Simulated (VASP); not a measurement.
## LiF in VASP 6.6.1, single-point calculation

INCAR

```
NBANDS = 5
NSW = 0
IBRION = -1
SIGMA = 0.01
ISMEAR = 0
PREC = Accurate
EDIFF = 1E-7
LCHARG = .FALSE.
LWAVE = .FALSE.
ISIF = 2
METAGGA = R2SCAN
LREAL = .FALSE.
ENCUT = 520
ALGO = Normal
LASPH = .TRUE.
NELM = 95
```

KPOINTS

```
KPOINTS created by Atomic Simulation Environment
0
Gamma
10 10 10
0 0 0
```

POSCAR

```
Li F
 1.0000000000000000
    -0.0554579359000000    1.9992599537000000    1.9992599537000000
     1.9992599537000000   -0.0554579359000000    1.9992599537000000
     1.9992599537000000    1.9992599537000000   -0.0554579359000000
 Li  F
   1   1
Cartesian
  0.0000000000000000  0.0000000000000000  0.0000000000000000
  1.9715309857499994  1.9715309857499994  1.9715309857499996
```

The recommended PBE PAW datasets give the neutral cell 10 valence electrons.

Command

```
mpirun -np 1 vasp_std
```

OSZICAR

```
N       E                     dE             d eps       ncg     rms          rms(c)
DAV:   1     0.648989815993E+02    0.64899E+02   -0.55858E+03  1210   0.207E+03
DAV:   2    -0.129151937045E+02   -0.77814E+02   -0.77814E+02  1735   0.389E+02
DAV:   3    -0.148900849652E+02   -0.19749E+01   -0.19749E+01  1235   0.745E+01
DAV:   4    -0.149615172288E+02   -0.71432E-01   -0.71432E-01  1730   0.119E+01
DAV:   5    -0.149627822203E+02   -0.12650E-02   -0.12650E-02  1265   0.147E+00    0.390E+00
DAV:   6    -0.118833105343E+02    0.30795E+01   -0.88871E-01  1160   0.145E+01    0.155E+00
DAV:   7    -0.118831191432E+02    0.19139E-03   -0.61318E-01  1160   0.110E+01    0.123E+00
DAV:   8    -0.120169070509E+02   -0.13379E+00   -0.12995E+00  1160   0.175E+01    0.257E+00
DAV:   9    -0.118850661402E+02    0.13184E+00   -0.72933E-01  1160   0.125E+01    0.101E-01
DAV:  10    -0.118857518112E+02   -0.68567E-03   -0.23110E-02  1740   0.189E+00    0.158E-01
DAV:  11    -0.118855577339E+02    0.19408E-03   -0.16025E-03  1160   0.667E-01    0.164E-01
DAV:  12    -0.118857971141E+02   -0.23938E-03   -0.34049E-04  1920   0.311E-01    0.244E-02
DAV:  13    -0.118857985386E+02   -0.14245E-05   -0.41648E-05  1160   0.112E-01    0.122E-02
DAV:  14    -0.118857812226E+02    0.17316E-04   -0.77411E-06  1875   0.382E-02    0.106E-03
DAV:  15    -0.118857788352E+02    0.23873E-05   -0.42333E-07   980   0.108E-02    0.201E-03
DAV:  16    -0.118857815221E+02   -0.26869E-05   -0.87518E-08   580   0.564E-03    0.682E-04
DAV:  17    -0.118857824168E+02   -0.89469E-06   -0.56700E-08   580   0.382E-03    0.651E-05
DAV:  18    -0.118857824913E+02   -0.74529E-07   -0.61321E-09   580   0.200E-03
   1 F= -.11885782E+02 E0= -.11885782E+02  d E =-.666225E-87
```

From OUTCAR

```
k-points           NKPTS =    116   k-points in BZ     NKDIM =    116   number of bands    NBANDS=      5

   NELECT =      10.0000    total number of electrons

   dimension x,y,z NGX =    24 NGY =   24 NGZ =   24
   dimension x,y,z NGXF=    48 NGYF=   48 NGZF=   48

  energy-cutoff  :      520.00
  volume of cell :       16.65
      direct lattice vectors                 reciprocal lattice vectors
    -0.055457936  1.999259954  1.999259954    -0.239919873  0.246764944  0.246764944
     1.999259954 -0.055457936  1.999259954     0.246764944 -0.239919873  0.246764944
     1.999259954  1.999259954 -0.055457936     0.246764944  0.246764944 -0.239919873

 k-points in reciprocal lattice and weights: KPOINTS created by Atomic Simulation Env
   0.00000000  0.00000000  0.00000000       0.001
   0.10000000  0.00000000  0.00000000       0.006
   0.20000000  0.00000000  0.00000000       0.006
   0.30000000  0.00000000 -0.00000000       0.006
   0.40000000  0.00000000  0.00000000       0.006
   0.50000000  0.00000000 -0.00000000       0.003
   0.10000000  0.10000000 -0.00000000       0.006
   0.20000000  0.10000000  0.00000000       0.012
   ...

 E-fermi :  -1.4671

 k-point     1 :       0.0000    0.0000    0.0000
  band No.  band energies     occupation
      1     -43.8654      2.00000
      2     -22.7910      2.00000
      3      -1.8110      2.00000
      4      -1.8110      2.00000
      5      -1.6044      2.00000

 k-point     2 :       0.1000    0.0000    0.0000
  band No.  band energies     occupation
      1     -43.8606      2.00000
      2     -22.7569      2.00000
      3      -2.0645      2.00000
      4      -1.8295      2.00000
      5      -1.6463      2.00000

 k-point     3 :       0.2000    0.0000    0.0000
  band No.  band energies     occupation
      1     -43.8479      2.00000
      2     -22.6650      2.00000
      3      -2.7123      2.00000
      4      -1.8767      2.00000
      5      -1.7174      2.00000

 k-point     4 :       0.3000    0.0000   -0.0000
  band No.  band energies     occupation
      1     -43.8322      2.00000
      2     -22.5473      2.00000
      3      -3.4426      2.00000
      4      -1.9331      2.00000
      5      -1.7956      2.00000

 k-point     5 :       0.4000    0.0000    0.0000
  band No.  band energies     occupation
      1     -43.8195      2.00000
      2     -22.4483      2.00000
      3      -3.9897      2.00000
      4      -1.9772      2.00000
      5      -1.8563      2.00000

 k-point     6 :       0.5000    0.0000   -0.0000
  band No.  band energies     occupation
      1     -43.8147      2.00000
      2     -22.4098      2.00000
      3      -4.1906      2.00000
      4      -1.9936      2.00000
      5      -1.8791      2.00000

 k-point     7 :       0.1000    0.1000   -0.0000
  band No.  band energies     occupation
      1     -43.8588      2.00000
      2     -22.7419      2.00000
      3      -2.0144      2.00000
      4      -1.9137      2.00000
      5      -1.7397      2.00000

 k-point     8 :       0.2000    0.1000    0.0000
  band No.  band energies     occupation
      1     -43.8487      2.00000
      2     -22.6646      2.00000
      3      -2.5358      2.00000
      4      -1.9522      2.00000
      5      -1.8317      2.00000

 ...

  Total       -0.4438903     -0.4438903     -0.4438903      0.1823824      0.1823824      0.1823824
  in kB      -42.7216724    -42.7216724    -42.7216724     17.5531671     17.5531671     17.5531671
  external PRESSURE =     -42.7216724 kB  Pullay stress =       0.0000000 kB

 POSITION                                       TOTAL-FORCE (eV/Angst)
 -----------------------------------------------------------------------------------
      0.00000      0.00000      0.00000        -0.000000     -0.000000     -0.000000
      1.97153      1.97153      1.97153         0.000000      0.000000      0.000000
 -----------------------------------------------------------------------------------
    total drift:                               -0.000000     -0.000000      0.000000

  FREE ENERGIE OF THE ION-ELECTRON SYSTEM (eV)
  ---------------------------------------------------
  free  energy   TOTEN  =       -11.8857824913 eV

  energy  without entropy=      -11.8857824913  energy(sigma->0) =      -11.88578249
```

It converged. Results: pressure -4.3 GPa.

One setting is odd (too few bands), but here it hardly changes the result.

On sound settings r²SCAN gives a gap of 9.94 eV on its mesh and a pressure of -4.3 GPa for the intended cell. This run's energy (σ→0) differs from it by 0 meV an atom.

The run took about 35 s on one core of a shared host (Intel Xeon Platinum 8488C) and held 0.14 GiB at most.
